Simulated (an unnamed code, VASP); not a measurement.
# SnSe (SnSe monolayer): VASP beside the unnamed code

One calculation is typed for both programs; each brings its own data sets and cutoff. How far apart do they land?

Calculated with the unnamed code; plane waves, with VASP 6.6.1 beside it; band structure at PBE with D3(BJ), spin-orbit coupling.

### Step 1. The starting structure

The cell holds 4 atoms: 2 Sn and 2 Se. Cell: a = 4.490 Å, b = 4.269 Å, c = 22.000 Å, α = 90.0°, β = 90.0°, γ = 90.0°. Vacuum lies along c.

As a file:

```xyz
4
Lattice="4.4900 0.0000 0.0000 0.0000 4.2690 0.0000 0.0000 0.0000 22.0000" Properties=species:S:1:pos:R:3
Sn    0.4328    0.0000   12.4351
Sn    2.6777    2.1345    9.5649
Se    2.3510    2.1345   12.2696
Se    0.1060    0.0000    9.7304
```

### Step 2. VASP: band structure, PBE with D3(BJ), spin-orbit coupling

Levels along a path test the potential and the projectors away from the mesh points.

Lines of VASP's logs that name or quote its potential files are left out.

Input file INCAR:

```
SYSTEM = SnSe
PREC = Normal
ENCUT = 350
EDIFF = 1E-06
NELM = 120
ISMEAR = 0
SIGMA = 0.03
LREAL = .FALSE.
ALGO = Fast
GGA = PE
IVDW = 12
LNONCOLLINEAR = .TRUE.
MAGMOM = 0 0 0 0 0 0 0 0 0 0 0 0
NBANDS = 32
GGA_COMPAT = .FALSE.
LASPH = .TRUE.
LSORBIT = .TRUE.
LWAVE = .FALSE.
LCHARG = .FALSE.
KPAR = 4
IDIPOL = 3
LDIPOL = .TRUE.
DIPOL = 0.5 0.5 0.5
```

Input file POSCAR:

```
SnSe
1.0
    4.4899724930      0.0000000000      0.0000000000
    0.0000000000      4.2689688995      0.0000000000
    0.0000000000      0.0000000000     22.0000000000
Sn Se
2 2
Direct
    0.0963822206      0.0000000000      0.5652329923
    0.5963822206      0.5000000000      0.4347670077
    0.5236177794      0.5000000000      0.5577094421
    0.0236177794      0.0000000000      0.4422905579
```

Input file KPOINTS:

```
Automatic mesh
0
Gamma
7 7 1
0 0 0
```

Input file KPOINTS_OPT:

```
Line mode
14
Line-mode
Reciprocal
  0.00000000   0.00000000   0.00000000 GAMMA
 -0.50000000   0.00000000   0.00000000 X

 -0.50000000   0.00000000   0.00000000 X
 -0.50000000  -0.50000000   0.00000000 S

 -0.50000000  -0.50000000   0.00000000 S
  0.00000000  -0.50000000   0.00000000 Y

  0.00000000  -0.50000000   0.00000000 Y
  0.00000000   0.00000000   0.00000000 GAMMA

  0.00000000   0.00000000   0.00000000 GAMMA
 -0.50000000  -0.50000000   0.00000000 S
```

The projector-augmented-wave data sets are Sn and Se (PBE family, release 64).

Launch:

```bash
$ mpirun -np 4 vasp_ncl
```

Numbers of over 12 decimals in the logs are rounded to 6 here.

Output:

```text
[banner, memory and clock lines left out]
running    4 mpi-ranks, on    1 nodes
 distrk:  each k-point on    1 cores,    4 groups
 distr:  one band on    1 cores,    1 groups

 POSCAR found type information on POSCAR SnSe
 POSCAR found :  2 types and       4 ions
 LDA part: xc-table for (Slater+PW92), standard interpolation
 POSCAR, INCAR and KPOINTS ok, starting setup
 FFT: planning ... GRIDC
 FFT: planning ... GRID_SOFT
 FFT: planning ... GRID
 WAVECAR not read
 entering main loop
       N       E                     dE             d eps       ncg     rms          rms(c)
DAV:   1     0.123385704247E+03    0.12339E+03   -0.45899E+03  1792   0.618E+02
DAV:   2     0.501167025790E+01   -0.11837E+03   -0.11352E+03  2720   0.134E+02
DAV:   3    -0.159660473019E+02   -0.20978E+02   -0.20648E+02  2248   0.616E+01
DAV:   4    -0.168666483982E+02   -0.90060E+00   -0.89311E+00  2208   0.157E+01
DAV:   5    -0.168884026790E+02   -0.21754E-01   -0.21717E-01  2288   0.226E+00    0.456E+00
RMM:   6    -0.163897454840E+02    0.49866E+00   -0.68895E-01  1826   0.322E+00    0.271E+00
RMM:   7    -0.163642185792E+02    0.25527E-01   -0.28142E-01  1951   0.214E+00    0.127E+00
RMM:   8    -0.163523395378E+02    0.11879E-01   -0.17166E-02  2200   0.752E-01    0.565E-01
RMM:   9    -0.163492962062E+02    0.30433E-02   -0.10210E-02  2225   0.507E-01    0.146E-01
RMM:  10    -0.163479072282E+02    0.13890E-02   -0.29015E-03  2238   0.242E-01    0.834E-02
RMM:  11    -0.163461797087E+02    0.17275E-02   -0.30673E-03  2314   0.216E-01    0.382E-02
RMM:  12    -0.163465683183E+02   -0.38861E-03   -0.78174E-04  2267   0.111E-01    0.350E-02
RMM:  13    -0.163474119511E+02   -0.84363E-03   -0.44252E-04  2122   0.747E-02    0.154E-02
RMM:  14    -0.163476005025E+02   -0.18855E-03   -0.96110E-05  2190   0.370E-02    0.136E-02
RMM:  15    -0.163479483957E+02   -0.34789E-03   -0.41301E-05  2324   0.265E-02    0.403E-03
RMM:  16    -0.163480517334E+02   -0.10334E-03   -0.85686E-06  2163   0.114E-02    0.411E-03
RMM:  17    -0.163481395184E+02   -0.87785E-04   -0.34533E-06  2052   0.660E-03    0.180E-03
RMM:  18    -0.163481828795E+02   -0.43361E-04   -0.25435E-06  2088   0.502E-03    0.658E-04
RMM:  19    -0.163481960734E+02   -0.13194E-04   -0.68650E-07  1713   0.249E-03    0.349E-04
RMM:  20    -0.163482030657E+02   -0.69922E-05   -0.48579E-07  1786   0.216E-03    0.171E-04
RMM:  21    -0.163482043319E+02   -0.12662E-05   -0.11890E-07  1232   0.126E-03    0.203E-04
RMM:  22    -0.163482069280E+02   -0.25961E-05   -0.16500E-07  1526   0.134E-03    0.115E-04
RMM:  23    -0.163482072145E+02   -0.28648E-06   -0.15146E-08   894   0.877E-04
   1 F= -.17295709E+02 E0= -.17295709E+02  d E =-.726608E-20  mag=     0.0000    -0.0000     0.0000
 Start KPOINTS_OPT (optional k-point list driver)
k-point batch [1-28\70]
       N       E                     dE             ncg
DAV:   1    -0.423891645643E+03   -0.85557E+04     1808
DAV:   2    -0.354689697525E+04   -0.31230E+04     2744
DAV:   3    -0.409538958531E+04   -0.54849E+03     2272
DAV:   4    -0.411790252869E+04   -0.22513E+02     2224
DAV:   5    -0.411845404675E+04   -0.55152E+00     2296
DAV:   6    -0.411846852313E+04   -0.14476E-01     2232
DAV:   7    -0.411846905454E+04   -0.53141E-03     2336
DAV:   8    -0.411846908130E+04   -0.26768E-04     2184
DAV:   9    -0.411846908280E+04   -0.14923E-05     1608
DAV:  10    -0.411846908290E+04   -0.10578E-06     1392
[...]
k-point batch [57-70\70]
       N       E                     dE             ncg
DAV:   1     0.212177979599E+04   -0.38483E+04      896
DAV:   2     0.507362992824E+03   -0.16144E+04     1312
DAV:   3     0.230454264859E+03   -0.27691E+03     1112
DAV:   4     0.218680466056E+03   -0.11774E+02     1200
DAV:   5     0.218424977473E+03   -0.25549E+00     1168
DAV:   6     0.218416017686E+03   -0.89598E-02     1232
DAV:   7     0.218415678007E+03   -0.33968E-03     1200
DAV:   8     0.218415660476E+03   -0.17531E-04     1192
DAV:   9     0.218415659513E+03   -0.96295E-06      928
```

Parts of OUTCAR (step 2):

```text
ion  position               nearest neighbor table
   1  0.096  0.000  0.565-   4 2.72   3 2.87   3 2.87
   2  0.596  0.500  0.435-   3 2.72   4 2.87   4 2.87
   3  0.524  0.500  0.558-   2 2.72   1 2.87   1 2.87
   4  0.024  0.000  0.442-   1 2.72   2 2.87   2 2.87

  LATTYP: Found a simple orthorhombic cell.
 ALAT       =     4.2689688995
 B/A-ratio  =     1.0517697830
 C/A-ratio  =     5.1534692611

 Subroutine GETGRP returns: Found  4 space group operations
 (whereof  2 operations were pure point group operations)

The static configuration has the point symmetry C_1h.
 The point group associated with its full space group is C_2v.

 Found     28 irreducible k-points:

   k-points           NKPTS =     28   k-points in BZ     NKDIM =     28   number of bands    NBANDS=     32

   dimension x,y,z NGX =    24 NGY =   20 NGZ =  108
   dimension x,y,z NGXF=    48 NGYF=   40 NGZF=  216

   ENCUT  =  350.0 eV  25.72 Ry    5.07 a.u.   6.85  6.51 33.56*2*pi/ulx,y,z

   NELECT =      20.0000    total number of electrons

 k-points in reciprocal lattice and weights: Automatic mesh
   0.00000000  0.00000000  0.00000000       0.020
   0.14285714  0.00000000  0.00000000       0.020
  -0.14285714  0.00000000  0.00000000       0.020
   0.28571429  0.00000000  0.00000000       0.020
  -0.28571429  0.00000000  0.00000000       0.020
   0.42857143  0.00000000  0.00000000       0.020
  -0.42857143  0.00000000  0.00000000       0.020
   0.00000000  0.14285714  0.00000000       0.041
   0.14285714  0.14285714  0.00000000       0.041
[...]
0.42857143  0.42857143  0.00000000       0.041
  -0.42857143 -0.42857143  0.00000000       0.041

 dipolmoment           0.000000      0.000000     -0.000000 electrons x Angstroem

 average (electrostatic) potential at core
       1 -51.4760       2 -51.4760       3 -60.1886       4 -60.1886

 E-fermi :  -2.1950

 k-point     1 :       0.0000    0.0000    0.0000
  band No.  band energies     occupation
    ...
     16      -4.1531      1.00000
     17      -3.8633      1.00000
     18      -3.8633      1.00000
     19      -2.6554      1.00000
     20      -2.6554      1.00000
     21      -0.8645      0.00000
     22      -0.8645      0.00000
     23       0.8222      0.00000
     24       0.8222      0.00000
     25       1.1918      0.00000
    ...

 k-point     2 :       0.1429    0.0000    0.0000
  band No.  band energies     occupation
    ...
     16      -3.9953      1.00000
     17      -3.5613      1.00000
     18      -3.5613      1.00000
     19      -2.7877      1.00000
     20      -2.7877      1.00000
     21      -0.7535      0.00000
     22      -0.7535      0.00000
     23       0.5531      0.00000
     24       0.5531      0.00000
     25       0.9271      0.00000
    ...

 k-point     3 :      -0.1429    0.0000    0.0000
  band No.  band energies     occupation
    ...
     16      -3.9953      1.00000
     17      -3.5613      1.00000
     18      -3.5613      1.00000
     19      -2.7877      1.00000
     20      -2.7877      1.00000
     21      -0.7535      0.00000
     22      -0.7535      0.00000
     23       0.5531      0.00000
     24       0.5531      0.00000
     25       0.9271      0.00000
    ...

 Edisp (eV)   -0.94750

  Total      -0.00394     0.01224     0.00399     0.00000     0.00000     0.00000
  in kB      -0.01497     0.04651     0.01515     0.00000     0.00000     0.00000
  external pressure =        0.02 kB  Pullay stress =        0.00 kB

  energy-cutoff  :      350.00
  volume of cell :      421.69
      direct lattice vectors                 reciprocal lattice vectors
     4.489972493  0.000000000  0.000000000     0.222718514  0.000000000  0.000000000
     0.000000000  4.268968899  0.000000000     0.000000000  0.234248603  0.000000000
     0.000000000  0.000000000 22.000000000     0.000000000  0.000000000  0.045454545

 POSITION                                       TOTAL-FORCE (eV/Angst)
 -----------------------------------------------------------------------------------
      0.43275      0.00000     12.43513         0.015516      0.000000     -0.001489
      2.67774      2.13448      9.56487         0.015516      0.000000      0.001489
      2.35103      2.13448     12.26961        -0.015516      0.000000      0.008514
      0.10604      0.00000      9.73039        -0.015516      0.000000     -0.008514
 -----------------------------------------------------------------------------------
    total drift:                                0.000430     -0.000000      0.000000

  FREE ENERGIE OF THE ION-ELECTRON SYSTEM (eV)
  ---------------------------------------------------
  free  energy   TOTEN  =       -17.2957092938 eV

  energy  without entropy=      -17.2957092938  energy(sigma->0) =      -17.29570929

 vacuum level on the upper side and lower side of the slab         1.984         1.984

 Spin-Orbit-Coupling matrix elements
 Ion:    1  E_soc:     -0.0514110
 Ion:    2  E_soc:     -0.0514110
 Ion:    3  E_soc:     -0.0415612
 Ion:    4  E_soc:     -0.0415612

[... 3 further parts left out ...]
```

The data set Sn keeps the semicore shell frozen, which is cheaper and a little less accurate.

(Continued in part 2 of 2.)

[Lines on the potential files, build, host, timing and source positions are cut from VASP's logs without a mark.]

[Logs are printed without paths, hosts, clocks, repeated set-up lines and the standing remarks that a program may print on its own settings, such as how far it seeks lower states.]

[Hosts, paths, dates, database ids (printed as entryN), source tags and the programs' standing remarks are cut or masked in the printed files.]
